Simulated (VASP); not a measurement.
# CsSn3 (Fm-3m) in VASP: further runs, part 3 of 3

VASP 6.6.1.

## Step 6: Relaxation of cell and atoms, PBE

INCAR reads:

```
SYSTEM = CsSn3
PREC = Accurate ; ENCUT = 500
EDIFF = 1E-7 ; ISMEAR = 0
SIGMA = 0.1 ; LREAL = .False.
LASPH = .True. ; NELM = 120
ALGO = Normal ; ISIF = 3
LWAVE = .False. ; LCHARG = .False.
GGA = PE ; IBRION = 2
NSW = 100 ; EDIFFG = -0.01
GGA_COMPAT = .False. ; NELMIN = 4
```

KPOINTS reads:

```
Automatic mesh
0
Gamma
  10 10 10
  0 0 0
```

POSCAR reads:

```
CsSn3
1.0
    0.0000000000      4.0651708921      4.0651708921
    4.0651708921      0.0000000000      4.0651708921
    4.0651708921      4.0651708921      0.0000000000
Cs Sn
1 3
Direct
    0.5000000000      0.5000000000      0.5000000000
    0.2500000000      0.2500000000      0.2500000000
    0.0000000000      0.0000000000      0.0000000000
    0.7500000000      0.7500000000      0.7500000000
```

Potentials or basis: VASP PAW PBE potentials, release 64 (Cs_sv, Sn_d).

Run with:

```sh
$ cat potpaw_PBE.64/Cs_sv/POTCAR potpaw_PBE.64/Sn_d/POTCAR > POTCAR
$ mpirun -np 1 vasp_std > vasp.out
```

OUTCAR:

```text
SYSTEM = CsSn3
   PREC = Accurate
   ENCUT = 500
   EDIFF = 1E-7
   ISMEAR = 0
   LREAL = .False.
   LASPH = .True.
   NELM = 120
   ISIF = 3
   GGA = PE
   IBRION = 2
   NSW = 100
   EDIFFG = -0.01
   NELMIN = 4

 ion  position               nearest neighbor table
   1  0.500  0.500  0.500-
   2  0.250  0.250  0.250-   3 3.52   3 3.52   3 3.52   3 3.52
   3  0.000  0.000  0.000-   2 3.52   4 3.52   4 3.52   4 3.52   4 3.52   2 3.52   2 3.52   2 3.52
[... 1044 lines left out ...]
  Direction    XX          YY          ZZ          XY          YZ          ZX
  --------------------------------------------------------------------------------------
  -------------------------------------------------------------------------------------
  Total       -0.0151479     -0.0151479     -0.0151479      0.0000000     -0.0000000      0.0000000
  in kB       -0.1810940     -0.1810940     -0.1810940      0.0000000     -0.0000000      0.0000000
  external PRESSURE =      -0.1810940 kB  Pullay stress =       0.0000000 kB

 VOLUME and BASIS-vectors are now :
 -----------------------------------------------------------------------------
  energy-cutoff  :      500.00
  volume of cell :      134.02
      direct lattice vectors                 reciprocal lattice vectors
     0.000000000  4.061713449  4.061713449    -0.123100757  0.123100757  0.123100757
     4.061713449 -0.000000000  4.061713449     0.123100757 -0.123100757  0.123100757
     4.061713449  4.061713449 -0.000000000     0.123100757  0.123100757 -0.123100757

 POSITION                                       TOTAL-FORCE (eV/Angst)
 -----------------------------------------------------------------------------------
      4.06171      4.06171      4.06171        -0.000000      0.000000     -0.000000
      2.03086      2.03086      2.03086         0.000000      0.000000      0.000000
      4.06171     -0.00000      4.06171        -0.000000      0.000000     -0.000000
      6.09257      6.09257      6.09257        -0.000000     -0.000000     -0.000000
 -----------------------------------------------------------------------------------
    total drift:                               -0.000000     -0.000000      0.000000

  FREE ENERGIE OF THE ION-ELECTRON SYSTEM (eV)
  ---------------------------------------------------
  free  energy   TOTEN  =       -11.6927961745 eV

  energy  without entropy=      -11.6829719555  energy(sigma->0) =      -11.68788406

 reached required accuracy - stopping structural energy minimisation
```

CONTCAR:

```text
CsSn3
   1.00000000000000
     0.0000000000000000    4.0617134493451017    4.0617134493451017
     4.0617134493451017   -0.0000000000000000    4.0617134493451017
     4.0617134493451017    4.0617134493451017   -0.0000000000000000
  Cs              Sn
     1     3
Direct
     0.5000000000000000    0.5000000000000000    0.5000000000000000
     0.2500000000000000    0.2500000000000000    0.2500000000000000
     0.0000000000000000    1.0000000000000000    0.0000000000000000
     0.7500000000000000    0.7500000000000000    0.7500000000000000

  0.00000000E+00  0.00000000E+00  0.00000000E+00
  0.00000000E+00  0.00000000E+00  0.00000000E+00
  0.00000000E+00  0.00000000E+00  0.00000000E+00
  0.00000000E+00  0.00000000E+00  0.00000000E+00
```

Run time: 10 min. Hardware: 1 thread of Intel Xeon 8259CL, shared host; peak memory 0.36 GiB.

Results:

```
Free energy                           : -11.6928 eV
Relaxed volume                        : 33.50 Å³/atom
Relaxed cell                          : a = 5.744 Å, b = 5.744 Å, c = 5.744 Å, α = 60.00°, β = 60.00°, γ = 60.00°
Space group after relaxing (to 0.1 Å) : Fm-3m (No. 225)
Energy gained by relaxing             : 0.0 meV/atom
Ionic steps                           : 2
Pressure after relaxing               : 0.0 GPa
Band gap on the k mesh                : zero (an odd number of electrons rules out a gap without spin polarisation)
```

The path:
| step | energy change (eV) | largest force (eV/Å) | pressure (GPa) | volume (Å³) |
| --- | --- | --- | --- | --- |
| 1 | 0.0000 | 0.0000 | -0.08 | 134.36 |
| 2 | -0.0001 | 0.0000 | -0.02 | 134.02 |

Final structure:
```xyz
4
Lattice="0.0000 4.0617 4.0617 4.0617 0.0000 4.0617 4.0617 4.0617 0.0000" Properties=species:S:1:pos:R:3 pbc="T T T"
Cs    4.0617    4.0617    4.0617
Sn    2.0309    2.0309    2.0309
Sn    4.0617    0.0000    4.0617
Sn    6.0926    6.0926    6.0926
```

Caveat: spin-orbit coupling is left out, which moves the levels of the heavy elements.

## Step 7: The runs side by side

| task | cell | k mesh | gap on the mesh (eV) | pressure (GPa) | relaxed volume (Å³/atom) |
| --- | --- | --- | --- | --- | --- |
| single point | a = 5.749 Å, angles 60.0°, 4 atoms | 4 × 4 × 4 | none | -0.2 | - |
| single point | a = 6.129 Å, angles 60.0°, 4 atoms | 4 × 4 × 4 | none | -3.7 | - |
| relaxation of cell and atoms | relaxed from a = 6.129 Å, angles 60.0°, 4 atoms | 4 × 4 × 4 | none | -0.2 | 33.55 |
| single point | a = 5.741 Å, angles 60.0°, 4 atoms | 10 × 10 × 10 | none | 0.0 | - |
| relaxation of cell and atoms | relaxed from a = 5.749 Å, angles 60.0°, 4 atoms | 10 × 10 × 10 | none | 0.0 | 33.50 |

Alike in all rows: level PBE; potentials or basis VASP PAW PBE potentials, release 64 (Cs_sv, Sn_d); no spin polarisation; cutoff (eV) 500; smearing gaussian 0.1 eV.

Caveats: spin-orbit coupling is left out, which moves the levels of the heavy elements; the cell stands under tension (at least some runs); the volume moved by over 15 % at a fixed basis, so the end points are rough (at least some runs).

Absolute energies hang on the potentials; compare differences alone.
